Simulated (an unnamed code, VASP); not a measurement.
# CuN3 in two plane-wave programs, part 2 of 3

One calculation is typed for both programs; each brings its own data sets. How far apart do they land? The cell is generated by rule, not measured, and may not be a known phase. The cell is taken from a series of runs on this material, whose earlier steps may have relaxed, scaled, displaced or heated it; both programs get it as it stands.

VASP 6.6.1 and the unnamed code.

So far: Starting point; the unnamed code: zone-centre phonons, LDA.

## (3) VASP: zone-centre phonons, LDA

Level of this step: LDA, no spin polarisation; plane waves and PAW (N, Cu); invented cell (VASP).

The same cell, functional (in two slightly different forms), mesh and smearing now go to VASP, with its own data sets.

Lines of VASP's logs that name or quote its potential files are left out.

INCAR

```
SYSTEM = CuN3
PREC = Accurate
ENCUT = 600
EDIFF = 1E-08
NELM = 120
ISMEAR = 1
SIGMA = 0.2
LREAL = .FALSE.
ALGO = Normal
GGA = CA
NBANDS = 19
LASPH = .TRUE.
LORBIT = 11
LWAVE = .FALSE.
LCHARG = .FALSE.
ISIF = 2
IBRION = 8
GGA_COMPAT = .FALSE.
KPAR = 2
```

POSCAR

```
CuN3
1.0
   -3.1969779661      3.1969779661      1.7276976002
    3.1969779661     -3.1969779661      1.7276976002
    3.1969779661      3.1969779661     -1.7276976002
N Cu
3 1
Direct
    0.0926092023      0.5926092023      0.5000000000
    0.5000000000      0.5000000000      0.0000000000
    0.4073907977      0.9073907977      0.5000000000
    0.0000000000      0.0000000000      0.0000000000
```

KPOINTS

```
Automatic mesh
0
Gamma
14 14 14
0 0 0
```

The projector-augmented-wave data sets are N and Cu (LDA family, release 64).

Started as:

```
$ mpirun -np 2 vasp_std
```

What it wrote:

```text
[banner, memory and clock lines left out]
running    2 mpi-ranks, on    1 nodes
 distrk:  each k-point on    1 cores,    2 groups
 distr:  one band on    1 cores,    1 groups

 POSCAR found type information on POSCAR N Cu
 POSCAR found :  2 types and       4 ions
 LDA part: xc-table for (Slater(with rela. corr.)+CA(PZ))
 , standard interpolation
 POSCAR, INCAR and KPOINTS ok, starting setup
 FFT: planning ... GRIDC
 FFT: planning ... GRID_SOFT
 FFT: planning ... GRID
 WAVECAR not read
 entering main loop
       N       E                     dE             d eps       ncg     rms          rms(c)
DAV:   1     0.229735130198E+03    0.22974E+03   -0.13397E+04  9278   0.166E+03
DAV:   2    -0.826868333434E-01   -0.22982E+03   -0.21645E+03 10529   0.361E+02
DAV:   3    -0.327522725515E+02   -0.32670E+02   -0.31710E+02 13182   0.143E+02
DAV:   4    -0.340380532971E+02   -0.12858E+01   -0.12763E+01 11916   0.282E+01
DAV:   5    -0.340731516070E+02   -0.35098E-01   -0.35081E-01 11266   0.466E+00    0.231E+01
DAV:   6    -0.386661280130E+02   -0.45930E+01   -0.19067E+02 11707   0.236E+02    0.192E+01
DAV:   7    -0.279227290478E+02    0.10743E+02   -0.22024E+01 11476   0.114E+02    0.708E+00
DAV:   8    -0.278718604724E+02    0.50869E-01   -0.75449E+00 12947   0.777E+01    0.708E+00
DAV:   9    -0.275760067387E+02    0.29585E+00   -0.46646E+00 12062   0.640E+01    0.402E+00
DAV:  10    -0.273030089073E+02    0.27300E+00   -0.65193E-01 11472   0.256E+01    0.523E-01
DAV:  11    -0.273177050700E+02   -0.14696E-01   -0.79776E-02 13307   0.418E+00    0.922E-01
DAV:  12    -0.273062040242E+02    0.11501E-01   -0.10307E-02 13885   0.331E+00    0.367E-01
DAV:  13    -0.273043951290E+02    0.18089E-02   -0.83393E-03 11910   0.269E+00    0.964E-02
DAV:  14    -0.273044096342E+02   -0.14505E-04   -0.10199E-03 11344   0.321E-01    0.622E-02
DAV:  15    -0.273043656447E+02    0.43990E-04   -0.58582E-05 13929   0.182E-01    0.274E-02
DAV:  16    -0.273043598789E+02    0.57658E-05   -0.24144E-05 13740   0.479E-02    0.162E-02
DAV:  17    -0.273043560890E+02    0.37899E-05   -0.44901E-06 11589   0.701E-02    0.490E-03
DAV:  18    -0.273043557552E+02    0.33381E-06   -0.11398E-06 14275   0.231E-02    0.103E-03
DAV:  19    -0.273043557497E+02    0.54756E-08   -0.10363E-07 13018   0.496E-03    0.353E-04
DAV:  20    -0.273043557490E+02    0.63710E-09   -0.32664E-09  5344   0.640E-04
   1 F= -.27304356E+02 E0= -.27307746E+02  d E =0.101721E-01
 Linear response reoptimize wavefunctions to high precision
DAV:   1    -0.273043557483E+02    0.74124E-09   -0.33742E-09  8180   0.178E-03
DAV:   2    -0.273043557484E+02   -0.72305E-10   -0.98228E-10  5006   0.201E-04
 Linear response DOF=           7
 Linear response progress:
  Degree of freedom:   1/  7
       N       E                     dE             d eps       ncg     rms          rms(c)
RMM:   1    -0.223665134879E+00   -0.22367E+00    0.58005E-02 59615   0.239E+00
RMM:   2    -0.223669687298E+00   -0.45524E-05   -0.56693E-03 47006   0.504E-01    0.330E-01
RMM:   3    -0.224277122140E+00   -0.60743E-03   -0.76647E-04 43020   0.158E-01    0.171E-01
RMM:   4    -0.225535909334E+00   -0.12588E-02   -0.43614E-04 46282   0.115E-01    0.300E-02
RMM:   5    -0.225298726115E+00    0.23718E-03   -0.23303E-05 47160   0.316E-02    0.565E-03
RMM:   6    -0.225331299970E+00   -0.32574E-04   -0.14342E-06 49702   0.725E-03    0.164E-03
RMM:   7    -0.225313174516E+00    0.18125E-04   -0.13649E-07 48826   0.204E-03    0.319E-04
RMM:   8    -0.225314339839E+00   -0.11653E-05   -0.85413E-09 48485   0.630E-04    0.146E-04
RMM:   9    -0.225314184215E+00    0.15562E-06   -0.16179E-09 44981   0.380E-04    0.852E-05
RMM:  10    -0.225314132773E+00    0.51442E-07   -0.74253E-10 45242   0.209E-04    0.188E-05
RMM:  11    -0.225314255100E+00   -0.12233E-06   -0.67567E-10 51222   0.668E-05    0.774E-06
RMM:  12    -0.225314297173E+00   -0.42073E-07   -0.45906E-10 50245   0.213E-05    0.188E-06
RMM:  13    -0.225314295173E+00    0.20001E-08   -0.44719E-10 49403   0.928E-06    0.873E-07
 first order change of Fermi-energy  -0.19742E-04
 force on displaced ion       1 direction 1 :   6.106  -0.000   0.000
 Linear response progress:
  Degree of freedom:   2/  7
       N       E                     dE             d eps       ncg     rms          rms(c)
RMM:   1    -0.224766206590E+00   -0.22477E+00    0.45615E-02 58676   0.240E+00
RMM:   2    -0.223422164289E+00    0.13440E-02   -0.87653E-03 47947   0.598E-01    0.332E-01
RMM:   3    -0.224056320114E+00   -0.63416E-03   -0.96146E-04 44059   0.166E-01    0.171E-01
RMM:   4    -0.225269542846E+00   -0.12132E-02   -0.42014E-04 46164   0.113E-01    0.304E-02
RMM:   5    -0.225082010726E+00    0.18753E-03   -0.24206E-05 48183   0.313E-02    0.479E-03
RMM:   6    -0.225074581052E+00    0.74297E-05   -0.11661E-06 50125   0.610E-03    0.142E-03
RMM:   7    -0.225067514730E+00    0.70663E-05   -0.10535E-07 49950   0.178E-03    0.331E-04
RMM:   8    -0.225067346013E+00    0.16872E-06   -0.89686E-09 47087   0.594E-04    0.119E-04
RMM:   9    -0.225067691301E+00   -0.34529E-06   -0.18422E-09 45082   0.405E-04    0.739E-05
RMM:  10    -0.225067947865E+00   -0.25656E-06   -0.87088E-10 45627   0.189E-04    0.157E-05
RMM:  11    -0.225068001779E+00   -0.53914E-07   -0.91210E-10 51718   0.641E-05    0.434E-06
[...]
RMM:  15    -0.238441658894E+00   -0.37839E-08   -0.83698E-10 28063   0.117E-05    0.105E-06
 first order change of Fermi-energy  -0.66798E+00
 force on displaced ion       1 direction 3 :  -0.000   0.000-174.244
 Linear response progress:
  Degree of freedom:   4/  7
       N       E                     dE             d eps       ncg     rms          rms(c)
RMM:   1    -0.226121413130E+00   -0.22612E+00    0.80459E-02 59856   0.270E+00
RMM:   2    -0.222076524806E+00    0.40449E-02   -0.15198E-02 41602   0.125E+00    0.138E-01
RMM:   3    -0.222913135844E+00   -0.83661E-03   -0.28680E-03 47011   0.308E-01    0.696E-02
RMM:   4    -0.223299918479E+00   -0.38678E-03   -0.28486E-04 46835   0.965E-02    0.209E-02
RMM:   5    -0.223322172729E+00   -0.22254E-04   -0.30918E-05 49179   0.310E-02    0.435E-03
RMM:   6    -0.223246541097E+00    0.75632E-04   -0.25832E-06 46251   0.980E-03    0.893E-04
RMM:   7    -0.223253169988E+00   -0.66289E-05   -0.35600E-07 49204   0.328E-03    0.403E-04
RMM:   8    -0.223251904257E+00    0.12657E-05   -0.35648E-08 49656   0.112E-03    0.136E-04
RMM:   9    -0.223251675000E+00    0.22926E-06   -0.46596E-09 45877   0.494E-04    0.134E-04
RMM:  10    -0.223251486840E+00    0.18816E-06   -0.18848E-09 45184   0.314E-04    0.256E-05
RMM:  11    -0.223251412004E+00    0.74837E-07   -0.11365E-09 50798   0.975E-05    0.170E-05
RMM:  12    -0.223251377564E+00    0.34440E-07   -0.13129E-09 49927   0.369E-05    0.545E-06
RMM:  13    -0.223251416580E+00   -0.39016E-07   -0.13611E-09 49273   0.172E-05    0.297E-06
RMM:  14    -0.223251418968E+00   -0.23881E-08   -0.13422E-09 46576   0.107E-05    0.990E-07
 first order change of Fermi-energy  -0.69223E-05
 force on displaced ion       2 direction 1 :  -8.202   0.000   0.000
 Linear response progress:
  Degree of freedom:   5/  7
       N       E                     dE             d eps       ncg     rms          rms(c)
RMM:   1    -0.254790564027E+00   -0.25479E+00    0.57912E-02 28261   0.495E+00
RMM:   2    -0.233338971833E+00    0.21452E-01   -0.44887E-02 22995   0.233E+00    0.252E-01
RMM:   3    -0.235727988272E+00   -0.23890E-02   -0.58842E-03 26035   0.506E-01    0.141E-01
RMM:   4    -0.236413514659E+00   -0.68553E-03   -0.11039E-03 25672   0.198E-01    0.229E-02
RMM:   5    -0.236475926784E+00   -0.62412E-04   -0.62833E-05 27000   0.429E-02    0.753E-03
RMM:   6    -0.236448263961E+00    0.27663E-04   -0.42111E-06 25218   0.190E-02    0.534E-03
RMM:   7    -0.236435373719E+00    0.12890E-04   -0.15297E-06 23830   0.127E-02    0.102E-03
RMM:   8    -0.236441504493E+00   -0.61308E-05   -0.47942E-07 28004   0.437E-03    0.543E-04
RMM:   9    -0.236449624170E+00   -0.81197E-05   -0.65257E-08 25818   0.155E-03    0.258E-04
RMM:  10    -0.236452552830E+00   -0.29287E-05   -0.30080E-08 28651   0.772E-04    0.143E-04
RMM:  11    -0.236450305241E+00    0.22476E-05   -0.17795E-09 25245   0.402E-04    0.402E-05
RMM:  12    -0.236449580231E+00    0.72501E-06   -0.14214E-09 28480   0.148E-04    0.112E-05
RMM:  13    -0.236449650299E+00   -0.70068E-07   -0.56982E-10 27377   0.416E-05    0.648E-06
RMM:  14    -0.236449755950E+00   -0.10565E-06   -0.52040E-10 26873   0.219E-05    0.124E-06
RMM:  15    -0.236449782136E+00   -0.26186E-07   -0.41962E-10 25607   0.101E-05    0.696E-07
RMM:  16    -0.236449783195E+00   -0.10594E-08   -0.42424E-10 19207   0.601E-06    0.183E-07
 first order change of Fermi-energy  -0.26972E-03
 force on displaced ion       2 direction 3 :  -0.000  -0.000 -39.705
 Linear response progress:
  Degree of freedom:   6/  7
       N       E                     dE             d eps       ncg     rms          rms(c)
RMM:   1    -0.244871680294E+00   -0.24487E+00   -0.17295E-01 39151   0.545E+00
RMM:   2    -0.241756330748E+00    0.31153E-02   -0.23631E-02 41043   0.172E+00    0.257E-01
RMM:   3    -0.241004035152E+00    0.75230E-03   -0.52591E-03 44153   0.442E-01    0.154E-01
RMM:   4    -0.240618956461E+00    0.38508E-03   -0.14587E-03 44527   0.256E-01    0.246E-02
RMM:   5    -0.240618847242E+00    0.10922E-06   -0.11787E-04 44654   0.659E-02    0.126E-02
RMM:   6    -0.240614303880E+00    0.45434E-05   -0.13190E-05 48415   0.172E-02    0.256E-03
RMM:   7    -0.240586924292E+00    0.27380E-04   -0.11958E-06 48279   0.495E-03    0.100E-03
RMM:   8    -0.240581696636E+00    0.52277E-05   -0.15714E-07 43813   0.191E-03    0.610E-04
RMM:   9    -0.240576960014E+00    0.47366E-05   -0.43151E-08 43864   0.890E-04    0.258E-04
RMM:  10    -0.240573199123E+00    0.37609E-05   -0.19205E-08 47885   0.603E-04    0.754E-05
RMM:  11    -0.240573613515E+00   -0.41439E-06   -0.71630E-09 48266   0.177E-04    0.116E-05
RMM:  12    -0.240573619185E+00   -0.56699E-08   -0.48987E-09 50010   0.570E-05    0.711E-06
 first order change of Fermi-energy  -0.37564E-04
 force on displaced ion       4 direction 1 :  -7.997   0.000   0.000
 Linear response progress:
  Degree of freedom:   7/  7
       N       E                     dE             d eps       ncg     rms          rms(c)
RMM:   1    -0.236045927793E+00   -0.23605E+00   -0.26218E-01 23444   0.745E+00
RMM:   2    -0.234219580531E+00    0.18263E-02   -0.37382E-02 22015   0.163E+00    0.269E-01
RMM:   3    -0.233676924365E+00    0.54266E-03   -0.76558E-03 24746   0.448E-01    0.166E-01
RMM:   4    -0.233723113094E+00   -0.46189E-04   -0.81375E-04 24024   0.189E-01    0.129E-02
RMM:   5    -0.233720282361E+00    0.28307E-05   -0.65946E-05 24714   0.454E-02    0.767E-03
RMM:   6    -0.233765784375E+00   -0.45502E-04   -0.76327E-06 24506   0.202E-02    0.444E-03
RMM:   7    -0.233780187682E+00   -0.14403E-04   -0.16034E-06 23020   0.124E-02    0.106E-03
RMM:   8    -0.233782689811E+00   -0.25021E-05   -0.59669E-07 26152   0.458E-03    0.495E-04
RMM:   9    -0.233779803399E+00    0.28864E-05   -0.57040E-08 26038   0.166E-03    0.258E-04
RMM:  10    -0.233780093502E+00   -0.29010E-06   -0.12356E-08 26675   0.529E-04    0.608E-05
RMM:  11    -0.233780407189E+00   -0.31369E-06   -0.27557E-10 25732   0.176E-04    0.278E-05
RMM:  12    -0.233780576572E+00   -0.16938E-06   -0.11933E-09 26936   0.887E-05    0.598E-06
RMM:  13    -0.233780562227E+00    0.14346E-07   -0.15775E-09 26330   0.361E-05    0.246E-06
RMM:  14    -0.233780580512E+00   -0.18285E-07   -0.19146E-09 25756   0.156E-05    0.560E-07
RMM:  15    -0.233780585122E+00   -0.46103E-08   -0.19439E-09 24176   0.857E-06    0.266E-07
 first order change of Fermi-energy   0.49112E-03
 force on displaced ion       4 direction 3 :   0.000   0.000 -39.690
 Linear response finished
```

Hardware: 2 MPI ranks of Intel Xeon 6975P-C (Granite Rapids), shared host.

(Continued in part 3 of 3.)

[Lines on the potential files, build, host, timing and source positions are cut from VASP's logs without a mark.]

[Logs are printed without paths, hosts, clocks, repeated set-up lines and the standing remarks that a program may print on its own settings, such as how far it seeks lower states.]

[Hosts, paths, dates, database ids (printed as entryN), source tags and the programs' standing remarks are cut or masked in the printed files.]

[VASP runs that did not converge can be left out without a line of their own.]
